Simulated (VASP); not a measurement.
# MgFe2O3 (P6/mmm) in VASP: further runs

MgFe2O3 is run at these levels: PBE; tasks: single point, relaxation of cell and atoms.

All numbers are computed with VASP 6.6.1; they aren't measurements. Logs are shortened: lines on timing, memory, paths and dates and some standing lists are left out, and cuts for length are marked.

## Step 1: The cell of the first run

The structure is hexagonal, space group P6/mmm (No. 191). Conventional cell: a = 3.988 Å, b = 3.988 Å, c = 5.576 Å, α = 90.00°, β = 90.00°, γ = 120.00°. Mg (site symmetry 6/mmm) has 6 Fe at 2.30 Å and 2 O at 2.79 Å within 3.0 Å. Within 3.0 Å of Fe (site symmetry -6m2) lie 3 Fe at 2.30 Å and 3 Mg at 2.30 Å and 2 O at 2.79 Å. Within 3.0 Å of O (site symmetry -6m2) lie 6 O at 2.30 Å and 2 Fe at 2.79 Å. Within 3.0 Å of O (site symmetry 6/mmm) lie 6 O at 2.30 Å and 2 Mg at 2.79 Å.

The cell was generated, and may not be a known phase.

## Step 2: Single point, PBE, collinear spin, ferromagnetic start

Contents of INCAR:

```
SYSTEM = MgFe2O3
PREC = Accurate
ENCUT = 600
EDIFF = 1E-6
ISMEAR = 0
SIGMA = 0.1
LREAL = .False.
LASPH = .True.
NELM = 200
ALGO = Normal
ISIF = 2
LWAVE = .False.
LCHARG = .True.
ISPIN = 2
MAGMOM = 0 4 4 0 0 0
LORBIT = 11
LMAXMIX = 4
GGA = PE
LELF = .True.
LVHAR = .True.
NBANDS = 31
GGA_COMPAT = .False.
```

Contents of KPOINTS:

```
regular mesh
0
Gamma
  6 6 4
  0 0 0
```

Contents of POSCAR:

```
MgFe2O3
1.0
    3.9883671300      0.0000000000      0.0000000000
   -1.9941835600      3.4540272500      0.0000000000
    0.0000000000      0.0000000000      5.5756022500
Mg Fe O
1 2 3
Direct
    0.0000000000      0.0000000000      0.0000000000
    0.3333333300      0.6666666700      0.0000000000
    0.6666666700      0.3333333300      0.0000000000
    0.3333333300      0.6666666700      0.5000000000
    0.6666666700      0.3333333300      0.5000000000
    0.0000000000      0.0000000000      0.5000000000
```

Potentials or basis: VASP PAW PBE potentials, release 64 (Mg, Fe, O).

Command:

```sh
$ cat potpaw_PBE.64/Mg/POTCAR potpaw_PBE.64/Fe/POTCAR potpaw_PBE.64/O/POTCAR > POTCAR
$ mpirun -np 1 vasp_std > vasp.out
```

OUTCAR:

```text
SYSTEM = MgFe2O3
   PREC = Accurate
   ENCUT = 600
   EDIFF = 1E-6
   ISMEAR = 0
   LREAL = .False.
   LASPH = .True.
   NELM = 200
   ISIF = 2
   ISPIN = 2
   LORBIT = 11
   GGA = PE

 ion  position               nearest neighbor table
   1  0.000  0.000  0.000-   2 2.30   3 2.30   2 2.30   3 2.30   3 2.30   2 2.30   6 2.79   6 2.79

   2  0.333  0.667  0.000-   3 2.30   1 2.30   3 2.30   1 2.30   1 2.30   3 2.30
   3  0.667  0.333  0.000-   2 2.30   1 2.30   2 2.30   1 2.30   1 2.30   2 2.30
   4  0.333  0.667  0.500-
   5  0.667  0.333  0.500-
   6  0.000  0.000  0.500-   1 2.79   1 2.79

  LATTYP: Found a hexagonal cell.
 ALAT       =     3.9883671300
 C/A-ratio  =     1.3979661521

  Lattice vectors:

 A1 = (   3.9883671300,   0.0000000000,   0.0000000000)
 A2 = (  -1.9941835600,   3.4540272500,   0.0000000000)
 A3 = (   0.0000000000,   0.0000000000,   5.5756022500)

Analysis of symmetry for initial positions (statically):
=====================================================================
 Subroutine PRICEL returns:
 Original cell was already a primitive cell.

 Routine SETGRP: Setting up the symmetry group for a
 hexagonal supercell.

 Subroutine GETGRP returns: Found 24 space group operations
 (whereof 24 operations were pure point group operations)
 out of a pool of 24 trial point group operations.

The static configuration has the point symmetry D_6h.

Analysis of symmetry for dynamics (positions and initial velocities):
=====================================================================
 Subroutine PRICEL returns:
 Original cell was already a primitive cell.

 Routine SETGRP: Setting up the symmetry group for a
 hexagonal supercell.

 Subroutine GETGRP returns: Found 24 space group operations
 (whereof 24 operations were pure point group operations)
 out of a pool of 24 trial point group operations.

The dynamic configuration has the point symmetry D_6h.

Analysis of structural, dynamic, and magnetic symmetry:
=====================================================================
 Subroutine PRICEL returns:
 Original cell was already a primitive cell.

 Routine SETGRP: Setting up the symmetry group for a
 hexagonal supercell.

 Subroutine GETGRP returns: Found 24 space group operations
 (whereof 24 operations were pure point group operations)
 out of a pool of 24 trial point group operations.

The overall configuration has the point symmetry D_6h.

 Subroutine INISYM returns: Found 24 space group operations
 (whereof 24 operations are pure point group operations),
 and found     1 'primitive' translations

----------------------------------------------------------------------------------------

                                     Primitive cell

  volume of cell :      76.8091

  direct lattice vectors                    reciprocal lattice vectors
     3.988367130  0.000000000  0.000000000     0.250729175  0.144758556  0.000000000
    -1.994183560  3.454027250  0.000000000     0.000000000  0.289517114  0.000000000
     0.000000000  0.000000000  5.575602250     0.000000000  0.000000000  0.179352822

  length of vectors
     3.988367130  3.988367124  5.575602250     0.289517113  0.289517114  0.179352822

  position of ions in fractional coordinates (direct lattice)
     0.000000000  0.000000000  0.000000000
     0.333333330  0.666666670  0.000000000
     0.666666670  0.333333330  0.000000000
     0.333333330  0.666666670  0.500000000
     0.666666670  0.333333330  0.500000000
     0.000000000  0.000000000  0.500000000

  ion indices of the primitive-cell ions
   primitive index   ion index
                 1           1
                 2           2
                 3           3
                 4           4
                 5           5
                 6           6

----------------------------------------------------------------------------------------

 KPOINTS: regular mesh

Automatic generation of k-mesh.
 Grid dimensions read from file:
 generate k-points for:    6    6    4

 Generating k-lattice:

  Cartesian coordinates                     Fractional coordinates (reciprocal lattice)
     0.041788196  0.024126426  0.000000000     0.166666667 -0.000000000  0.000000000
     0.000000000  0.048252852  0.000000000     0.000000000  0.166666667  0.000000000
     0.000000000  0.000000000  0.044838206     0.000000000  0.000000000  0.250000000

  Length of vectors
     0.048252852  0.048252852  0.044838206

  Shift w.r.t. Gamma in fractional coordinates (k-lattice)
     0.000000000  0.000000000  0.000000000

 Subroutine IBZKPT returns following result:
 ===========================================

 Found     21 irreducible k-points:

 Following reciprocal coordinates:
            Coordinates               Weight
  0.000000  0.000000  0.000000      1.000000
  0.166667 -0.000000  0.000000      6.000000
  0.333333 -0.000000  0.000000      6.000000
  0.500000  0.000000  0.000000      3.000000
  0.166667  0.166667  0.000000      6.000000
  0.333333  0.166667  0.000000     12.000000
[... 13 lines left out ...]
  0.333333  0.166667  0.500000     12.000000
  0.333333  0.333333  0.500000      2.000000
   k-points           NKPTS =     21   k-points in BZ     NKDIM =     21   number of bands    NBANDS=     31
   number of dos      NEDOS =    301   number of ions     NIONS =      6
   total plane-waves  NPLWV =  49152
   dimension x,y,z NGX =    32 NGY =   32 NGZ =   48
   dimension x,y,z NGXF=    64 NGYF=   64 NGZF=   96
   ions per type =               1   2   3
   NGX,Y,Z   is equivalent  to a cutoff of  13.34, 13.34, 14.31 a.u.
   NGXF,Y,Z  is equivalent  to a cutoff of  26.68, 26.68, 28.62 a.u.
 SYSTEM =  MgFe2O3
   PREC   = accura    normal or accurate (medium, high low for compatibility)
   ISTART =      0    job   : 0-new  1-cont  2-samecut
   ICHARG =      2    charge: 1-file 2-atom 10-const
   ISPIN  =      2    spin polarized calculation?
   LNONCOLLINEAR =      F non collinear calculations
   LSORBIT =      F    spin-orbit coupling
   LASPH  =      T    aspherical Exc in radial PAW
   ENCUT  =  600.0 eV  44.10 Ry    6.64 a.u.   7.97  7.97 11.14*2*pi/ulx,y,z
   NELM   =    200;   NELMIN=  2; NELMDL= -5     # of ELM steps
   EDIFF  = 0.1E-05   stopping-criterion for ELM
   LREAL  =      F    real-space projection
   EDIFFG = 0.1E-04   stopping-criterion for IOM
   NSW    =      0    number of steps for IOM
   IBRION =     -1    ionic relax: 0-MD 1-quasi-New 2-CG
   NFREE  =      0    steps in history (QN), initial steepest desc. (CG)
   ISIF   =      2    stress and relaxation
   ISYM   =      2    0-nonsym 1-usesym 2-fastsym
   POTIM  = 0.5000    time-step for ionic-motion
   TEBEG  =    0.0;   TEEND  =   0.0 temperature during run
   PSTRESS=    0.0 pullay stress
   NELECT =      36.0000    total number of electrons
   NUPDOWN=      -1.0000    fix difference up-down
   EMIN   =  10.00;   EMAX   =-10.00  energy-range for DOS
   EFERMI =   0.00;   METHOD = LEGACY
   ISMEAR =     0;   SIGMA  =   0.10  broadening in eV -4-tet -1-fermi 0-gaus
   EFERMI_NEDOS =   21; number of points for ismear=-14 and -15
   IALGO  =     38    algorithm
   IMIX   =      4    mixing-type and parameters
     AMIX     =   0.40;   BMIX     =  1.00
     AMIX_MAG =   1.60;   BMIX_MAG =  1.00
  volume/ion in A,a.u.               =      12.80        86.39
  Fermi-wavevector in a.u.,A,eV,Ry     =   1.271661  2.403091 22.002285  1.617122
  Thomas-Fermi vector in A             =   2.404582
   LORBIT       =     11    0 simple, 1 ext, 2 COOP (PROOUT), +10 PAW based schemes
   GGA     = PE    functional components
   LHFCALC =     F    Hartree Fock is set to
   AEXX    =    0.0000 exact exchange contribution
   IVDW    =     0    specifies the selected vdW correction
   LEPSILON=     F    determine dielectric tensor
   LRPA    =     F    only Hartree local field effects (RPA)
 spin polarized calculation
 Gauss-broadening in eV      SIGMA  =   0.10
  energy-cutoff  :      600.00
  volume of cell :       76.81
 maximum number of plane-waves:      2583
 NGX is ok and might be reduce to    32
   NGX = 15   NGY = 15   NGZ = 23

 number of electron      36.0000010 magnetization       4.6870141

 Free energy of the ion-electron system (eV)
  ---------------------------------------------------
  ext. energy  EPLUGINS =         0.00000000
  ---------------------------------------------------
  free energy    TOTEN  =       -22.68729388 eV

  energy without entropy =      -22.65574899  energy(sigma->0) =      -22.67152143

 E-fermi :   1.8080     XC(G=0): -10.5158

 val. band max:        1.7712359323   @ k =   0.1667  -0.0000   0.5000
 cond. band min:       1.8218508192   @ k =   0.3333   0.1667   0.0000
 fundamental gap:      0.0506148870
 Fermi energy:         1.8079781539

 spin component 1

 k-point     1 :       0.0000    0.0000    0.0000
  band No.  band energies     occupation
      1     -16.5664      1.00000
      2     -13.4828      1.00000
      3     -13.4658      1.00000
      4      -4.1597      1.00000
      5      -2.2225      1.00000
      6      -1.1667      1.00000
[... 22 lines left out ...]
     29      12.6494      0.00000
     30      13.7955      0.00000

 k-point     2 :       0.1667   -0.0000    0.0000
  band No.  band energies     occupation
      1     -16.3814      1.00000
      2     -13.6686      1.00000
      3     -13.5922      1.00000
      4      -3.7815      1.00000
      5      -2.0538      1.00000
      6      -1.9867      1.00000
[... 619 lines left out ...]
 k-point    21 :       0.3333    0.3333    0.5000
  band No.  band energies     occupation
      1     -14.7147      1.00000
      2     -14.7147      1.00000
      3     -14.6977      1.00000
      4      -2.3280      1.00000
      5      -1.5442      1.00000
      6      -1.4932      1.00000
[... 22 lines left out ...]
     29      14.2782      0.00000
     30      14.2782      0.00000
 Fermi energy:         1.8079781539

 spin component 2

 k-point     1 :       0.0000    0.0000    0.0000
  band No.  band energies     occupation
      1     -16.5858      1.00000
      2     -13.5779      1.00000
      3     -13.4002      1.00000
      4      -3.6848      1.00000
      5      -2.1552      1.00000
      6      -1.1445      1.00000
[... 22 lines left out ...]
     29      12.8539      0.00000
     30      14.3803      0.00000

 k-point     2 :       0.1667   -0.0000    0.0000
  band No.  band energies     occupation
      1     -16.4013      1.00000
      2     -13.7405      1.00000
      3     -13.5492      1.00000
      4      -3.2951      1.00000
      5      -2.0037      1.00000
      6      -1.9666      1.00000
[... 619 lines left out ...]
 k-point    21 :       0.3333    0.3333    0.5000
  band No.  band energies     occupation
      1     -14.8042      1.00000
      2     -14.8042      1.00000
      3     -14.5694      1.00000
      4      -1.4110      1.00000
      5      -1.3519      1.00000
      6      -1.2283      1.00000
[... 22 lines left out ...]
     29      14.9775      0.00000
     30      14.9775      0.00000
 [bands above 30 left out]

------------------------ aborting loop because EDIFF is reached ----------------------------------------

  FORCE on cell =-STRESS in cart. coord.  units (eV):
  Direction    XX          YY          ZZ          XY          YZ          ZX
  --------------------------------------------------------------------------------------
  -------------------------------------------------------------------------------------
  Total       11.1477064     11.1477064    -12.2486199      0.0000000     -0.0000000     -0.0000000
  in kB      232.5323777    232.5323771   -255.4965660      0.0000003     -0.0000000     -0.0000000
  external PRESSURE =      69.8560629 kB  Pullay stress =       0.0000000 kB

 VOLUME and BASIS-vectors are now :
 -----------------------------------------------------------------------------
  energy-cutoff  :      600.00
  volume of cell :       76.81
      direct lattice vectors                 reciprocal lattice vectors
     3.988367130  0.000000000  0.000000000     0.250729175  0.144758556  0.000000000
    -1.994183560  3.454027250  0.000000000     0.000000000  0.289517114  0.000000000
     0.000000000  0.000000000  5.575602250     0.000000000  0.000000000  0.179352822

 POSITION                                       TOTAL-FORCE (eV/Angst)
 -----------------------------------------------------------------------------------
      0.00000      0.00000      0.00000         0.000000      0.000000     -0.000000
     -0.00000      2.30268      0.00000         0.000000     -0.000000     -0.000000
      1.99418      1.15134      0.00000         0.000000      0.000000     -0.000000
     -0.00000      2.30268      2.78780        -0.000000     -0.000000     -0.000000
      1.99418      1.15134      2.78780        -0.000000      0.000000      0.000000
      0.00000      0.00000      2.78780         0.000000      0.000000     -0.000000
 -----------------------------------------------------------------------------------
    total drift:                               -0.000000      0.000000      0.000000

  FREE ENERGIE OF THE ION-ELECTRON SYSTEM (eV)
  ---------------------------------------------------
  free  energy   TOTEN  =       -22.6872938776 eV

  energy  without entropy=      -22.6557489872  energy(sigma->0) =      -22.67152143

 total charge

# of ion       s       p       d       tot
------------------------------------------
    1        0.314   0.206   0.062   0.583
    2        0.543   0.350   6.417   7.311
    3        0.543   0.350   6.417   7.311
    4        1.635   2.956   0.000   4.591
    5        1.635   2.956   0.000   4.591
    6        1.633   2.972   0.000   4.605
--------------------------------------------------
tot          6.304   9.790  12.897  28.991

 magnetization (x)

# of ion       s       p       d       tot
------------------------------------------
    1       -0.022  -0.005   0.002  -0.025
    2        0.015   0.006   2.251   2.273
    3        0.015   0.006   2.251   2.273
    4        0.001  -0.044   0.000  -0.043
    5        0.001  -0.044   0.000  -0.043
    6       -0.000   0.064   0.000   0.063
--------------------------------------------------
tot          0.010  -0.016   4.504   4.498
```

Run time: 11 min. Hardware: 1 thread of Oxide Virtual Turin-like, shared host; peak memory 0.28 GiB.

Results:

```
Free energy                                           : -22.6873 eV
Pressure                                              : 7.0 GPa
Net moment                                            : 4.69 μB per cell
Site moments                                          : Mg -0.03; Fe +2.27; O -0.04, +0.06 (each value once) μB
Valence electrons inside the program's atomic spheres : Mg 0.58; Fe 7.31; O 4.59, 4.61 (each value once)
```

Caveat: the stress differs along the axes, from -26 to 23 GPa; semilocal functionals often make such compounds metallic where correlation or magnetic order opens a gap, which also shifts bond lengths; the run started ferromagnetic, and an antiferromagnetic order may lie lower in energy. With open d or f shells a metallic result of PBE can be an artefact of self-interaction; +U or a hybrid may open a gap.

[end of part 1 of 2]
